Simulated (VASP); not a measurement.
# Mg2SO (R-3m) in VASP: G0W0 quasiparticle levels with PBE

Aim: the G0W0 quasiparticle levels of Mg2SO with PBE.

Everything below comes from runs of VASP 6.6.1. Logs are shortened: lines on timing, memory, paths and dates and some standing lists are left out, and cuts for length are marked.

## (1) The cell of the first run

It takes space group R-3m (No. 166, trigonal). The conventional cell has a = 3.340 Å, b = 3.340 Å, c = 16.492 Å, α = 90.00°, β = 90.00°, γ = 120.00°. O (site symmetry -3m) has 6 Mg at 2.26 Å within 3.0 Å. Within 3.4 Å of S (site symmetry -3m) lie 6 Mg at 2.48 Å and 6 S at 3.34 Å and 6 O at 3.36 Å. Within 3.1 Å of Mg (site symmetry 3m) lie 3 O at 2.26 Å and 3 S at 2.48 Å and 3 Mg at 3.05 Å.

## (2) G0W0 quasiparticle levels, PBE

The input, POSCAR:

```
Mg2SO
1.0
    1.6699627495      0.9641534429      5.4974881940
   -1.6699627495      0.9641534429      5.4974881940
    0.0000000000     -1.9283068859      5.4974881940
O S Mg
1 1 2
Direct
    1.0000000000      0.0000000000      0.0000000000
    0.5000000000      0.5000000000      0.5000000000
    0.2616612352      0.2616612352      0.2616612352
    0.7383387648      0.7383387648      0.7383387648
```

The input, INCAR.step1:

```
PREC     = Accurate       # precision mode
ENCUT    = 500            # plane-wave cutoff, eV
EDIFF    = 1E-8           # SCF threshold, eV
ISMEAR   = 0              # smearing method
SIGMA    = 0.01           # smearing width, eV
LREAL    = F              # projectors in reciprocal space
LASPH    = T              # aspherical terms in the spheres
NELM     = 80             # most SCF steps
ALGO     = Normal         # electronic algorithm
LWAVE    = T              # write WAVECAR
LCHARG   = F              # write CHGCAR
GGA      = PE             # functional
```

The input, INCAR.step2:

```
PREC     = Accurate       # precision mode
ENCUT    = 500            # plane-wave cutoff, eV
EDIFF    = 1E-8           # SCF threshold, eV
ISMEAR   = 0              # smearing method
SIGMA    = 0.01           # smearing width, eV
LREAL    = F              # projectors in reciprocal space
LASPH    = T              # aspherical terms in the spheres
NELM     = 1              # most SCF steps
ALGO     = Exact          # electronic algorithm
LWAVE    = T              # write WAVECAR
LCHARG   = F              # write CHGCAR
GGA      = PE             # functional
NBANDS   = 166            # bands
LOPTICS  = T              # frequency-dependent dielectric function
ISTART   = 1
```

The input, INCAR.step3:

```
PREC     = Accurate       # precision mode
ENCUT    = 500            # plane-wave cutoff, eV
EDIFF    = 1E-8           # SCF threshold, eV
ISMEAR   = 0              # smearing method
SIGMA    = 0.01           # smearing width, eV
LREAL    = F              # projectors in reciprocal space
LASPH    = T              # aspherical terms in the spheres
ALGO     = EVGW0          # electronic algorithm
LWAVE    = F              # write WAVECAR
LCHARG   = F              # write CHGCAR
GGA      = PE             # functional
NELMGW   = 1            
NBANDS   = 166            # bands
ENCUTGW  = 120.0          # cutoff of the response function
NOMEGA   = 96             # frequency points
PRECFOCK = Fast         
ISTART   = 1            
NBANDSGW = 16           
OMEGAMAX = 20
```

The input, KPOINTS:

```
regular mesh
0
Gamma
  6 6 6
```

Potentials or basis: VASP PAW PBE potentials, release 64 (O_GW, S_GW, Mg_GW).

On the command line:

```bash
$ cat potpaw_PBE.64/O_GW/POTCAR potpaw_PBE.64/S_GW/POTCAR potpaw_PBE.64/Mg_GW/POTCAR > POTCAR
$ cp INCAR.step1 INCAR
$ mpirun -np 1 vasp_std > vasp.out
$ cp INCAR.step2 INCAR
$ mpirun -np 1 vasp_std > vasp.out
$ cp INCAR.step3 INCAR
$ mpirun -np 1 vasp_std > vasp.out
```

OUTCAR:

```text
PREC = Accurate
   ENCUT = 500
   EDIFF = 1E-8
   ISMEAR = 0
   LREAL = F
   LASPH = T
   GGA = PE
   NELMGW = 1
   ENCUTGW = 120.0
   PRECFOCK = Fast
   ISTART = 1

 ion  position               nearest neighbor table
   1  0.000  0.000  0.000-
   2  0.500  0.500  0.500-
   3  0.262  0.262  0.262-
   4  0.738  0.738  0.738-

  LATTYP: Found a trigonal (rhomboedric) cell.
 ALAT       =     5.8258685094
 COS(alpha) =     0.8356679751

  Lattice vectors:

 A1 = (   1.6699627495,   0.9641534429,   5.4974881940)
 A2 = (  -1.6699627495,   0.9641534429,   5.4974881940)
 A3 = (   0.0000000000,  -1.9283068859,   5.4974881940)

Analysis of symmetry for initial positions (statically):
=====================================================================
 Subroutine PRICEL returns:
 Original cell was already a primitive cell.

 Routine SETGRP: Setting up the symmetry group for a
 trigonal (rhombohedral) supercell.

 Subroutine GETGRP returns: Found 12 space group operations
 (whereof 12 operations were pure point group operations)
 out of a pool of 12 trial point group operations.

The static configuration has the point symmetry D_3d.

Analysis of symmetry for dynamics (positions and initial velocities):
=====================================================================
 Subroutine PRICEL returns:
 Original cell was already a primitive cell.

 Routine SETGRP: Setting up the symmetry group for a
 trigonal (rhombohedral) supercell.

 Subroutine GETGRP returns: Found 12 space group operations
 (whereof 12 operations were pure point group operations)
 out of a pool of 12 trial point group operations.

The dynamic configuration has the point symmetry D_3d.

 Subroutine INISYM returns: Found 12 space group operations
 (whereof 12 operations are pure point group operations),
 and found     1 'primitive' translations

[... 50 lines left out ...]

 Found     32 irreducible k-points:

 Following reciprocal coordinates:
            Coordinates               Weight
  0.000000  0.000000  0.000000      1.000000
  0.166667  0.000000 -0.000000      6.000000
  0.333333 -0.000000 -0.000000      6.000000
  0.500000  0.000000 -0.000000      3.000000
  0.166667  0.166667 -0.000000      6.000000
  0.333333  0.166667 -0.000000     12.000000
[... 16 lines left out ...]
  0.500000  0.500000  0.166667      6.000000
 -0.333333  0.500000  0.166667     12.000000
 [... further k-points ...]
   k-points           NKPTS =     32   k-points in BZ     NKDIM =    216   number of bands    NBANDS=    166
   number of dos      NEDOS =    301   number of ions     NIONS =      4
   total plane-waves  NPLWV =  74088
   dimension x,y,z NGX =    42 NGY =   42 NGZ =   42
   dimension x,y,z NGXF=    84 NGYF=   84 NGZF=   84
   ions per type =               1   1   2
   NGX,Y,Z   is equivalent  to a cutoff of  11.99, 11.99, 11.99 a.u.
   NGXF,Y,Z  is equivalent  to a cutoff of  23.97, 23.97, 23.97 a.u.
 SYSTEM =  unknown system
   PREC   = accura    normal or accurate (medium, high low for compatibility)
   ISTART =      1    job   : 0-new  1-cont  2-samecut
   ICHARG =      0    charge: 1-file 2-atom 10-const
   ISPIN  =      1    spin polarized calculation?
   LNONCOLLINEAR =      F non collinear calculations
   LSORBIT =      F    spin-orbit coupling
   LASPH  =      T    aspherical Exc in radial PAW
   ENCUT  =  500.0 eV  36.75 Ry    6.06 a.u.  10.62 10.62 10.62*2*pi/ulx,y,z
   NELM   =     60;   NELMIN=  2; NELMDL=  0     # of ELM steps
   EDIFF  = 0.1E-07   stopping-criterion for ELM
   LREAL  =      F    real-space projection
   EDIFFG = 0.1E-06   stopping-criterion for IOM
   NSW    =      0    number of steps for IOM
   IBRION =     -1    ionic relax: 0-MD 1-quasi-New 2-CG
   NFREE  =      0    steps in history (QN), initial steepest desc. (CG)
   ISIF   =      0    stress and relaxation
   ISYM   =      3    0-nonsym 1-usesym 2-fastsym
   POTIM  = 0.5000    time-step for ionic-motion
   TEBEG  =    0.0;   TEEND  =   0.0 temperature during run
   PSTRESS=    0.0 pullay stress
   NELECT =      16.0000    total number of electrons
   NUPDOWN=      -1.0000    fix difference up-down
   EMIN   =  10.00;   EMAX   =-10.00  energy-range for DOS
   EFERMI =   0.00;   METHOD = LEGACY
   ISMEAR =     0;   SIGMA  =   0.01  broadening in eV -4-tet -1-fermi 0-gaus
   EFERMI_NEDOS =   21; number of points for ismear=-14 and -15
   IALGO  =     38    algorithm
   IMIX   =      4    mixing-type and parameters
     AMIX     =   0.40;   BMIX     =  1.00
     AMIX_MAG =   1.60;   BMIX_MAG =  1.00
  volume/ion in A,a.u.               =      13.28        89.60
  Fermi-wavevector in a.u.,A,eV,Ry     =   1.097468  2.073914 16.387356  1.204437
  Thomas-Fermi vector in A             =   2.233829
   LORBIT       =      0    0 simple, 1 ext, 2 COOP (PROOUT), +10 PAW based schemes
   GGA     = PE    functional components
   LHFCALC =     T    Hartree Fock is set to
   PRECFOCK=fast      Normal, Fast or Accurate (Low or Medium for compatibility)
   ENCUT4O =  -1.0   cutoff for four orbital integrals eV
   NKREDX  =     1    reduce k-point grid by
   NKREDY  =     1    reduce k-point grid by
   NKREDZ  =     1    reduce k-point grid by
   AEXX    =    1.0000 exact exchange contribution
   HFSCREEN=    0.0000 screening length (either q_TF or 0.3 A-1)
   HFSCREENC=   0.0000 screening length for correlation (either q_TF or 0.3 A-1)
   ENCUTFOCK=  -1.0 apply spherical cutoff to Coloumb kernel
   IVDW    =     0    specifies the selected vdW correction
   LEPSILON=     F    determine dielectric tensor
   LRPA    =     F    only Hartree local field effects (RPA)
   LRPAFORCE           =     F    calculate RPA forces
   ENCUTGW             = 120.0    cutoff for response function in eV
   ENCUTGWSOFT         =  96.0    soft cutoff for Coulomb kernel in GW response function in eV
   ENCUTLF             =  -1.0    cutoff for local field effects
   NELMGW              =     1    number of iterations in solving QP/BSE equation
   NELMHF              =     1    number of iterations in the inner HF iteration
   NKREDLFX            =     1    NKREDLFY  =   1   NKREDLFZ  =   1
 non-spin polarized calculation
 Gauss-broadening in eV      SIGMA  =   0.01
  energy-cutoff  :      500.00
  volume of cell :       53.11
 maximum number of plane-waves:      1362
  NGX = 24; NGY = 24; NGZ = 24
   NGX = 21   NGY = 21   NGZ = 21
 maximum number of plane-waves:       164
 NGX is ok and might be reduce to    24

 QP shifts <psi_nk| G(iteration)W_0 |psi_nk>: iteration 1
 for sc-GW calculations column KS-energies equals QP-energies in previous step
 and V_xc(KS)=  KS-energies - (<T + V_ion + V_H > + <T+V_H+V_ion>^1  + <V_x>^1)

 k-point   1 :       0.0000    0.0000    0.0000
  band No.  KS-energies  QP-energies   sigma(KS)   V_xc(KS)     V^pw_x(r,r')   Z            occupation Imag(sigma)

      1     -13.2252     -14.7176     -20.8967     -18.7224     -30.1849       0.6864       2.0000       1.1122
      2      -8.2224      -9.0392     -14.3749     -13.2638     -21.5526       0.7351       2.0000       1.4274
      3      -1.0974      -2.2589     -14.0894     -12.4582     -17.9986       0.7120       2.0000       0.1256
      4       2.0352       1.2288     -19.5869     -18.4947     -23.7975       0.7383       2.0000       0.0627
      5       2.0352       1.2288     -19.5869     -18.4947     -23.7975       0.7383       2.0000       0.0627
      6       3.4054       2.6302     -18.0474     -17.0230     -21.2772       0.7568       2.0000       0.0484
[... 456 lines left out ...]
      3      -0.7847      -1.9362     -15.1834     -13.5808     -19.2305       0.7186       2.0000       0.1082
      4      -0.0866      -1.2510     -14.3668     -12.7635     -17.9882       0.7263       2.0000       0.1057
      5       1.0832       0.1082     -17.9219     -16.5922     -22.0830       0.7332       2.0000       0.0730
      6       2.1427       1.2022     -17.6217     -16.3533     -21.4626       0.7415       2.0000       0.0649
[... 8 lines left out ...]
     15      16.1594      17.0928     -10.1182     -11.3467      -4.9451       0.7598       0.0000      -0.1688
     16      17.0909      17.9449      -9.3147     -10.4338      -3.9573       0.7631       0.0000      -0.2559

 [... further k-points ...]
```

Run time: 68 min. Hardware: 1 thread of Intel Xeon 6975P-C (Granite Rapids), shared host; peak memory 1.4 GiB.

Results:

* Quasiparticle gap: 2.60 eV
* Least direct quasiparticle gap: 2.60 eV
* Band gap of the starting levels on the mesh: 0.96 eV
* Least direct gap of the starting levels on the mesh: 0.96 eV

Caveat: the k points lie up to 0.37 Å⁻¹ apart; bands, screening cutoff and mesh are small and nothing is extrapolated, so the quasiparticle values aren't converged.
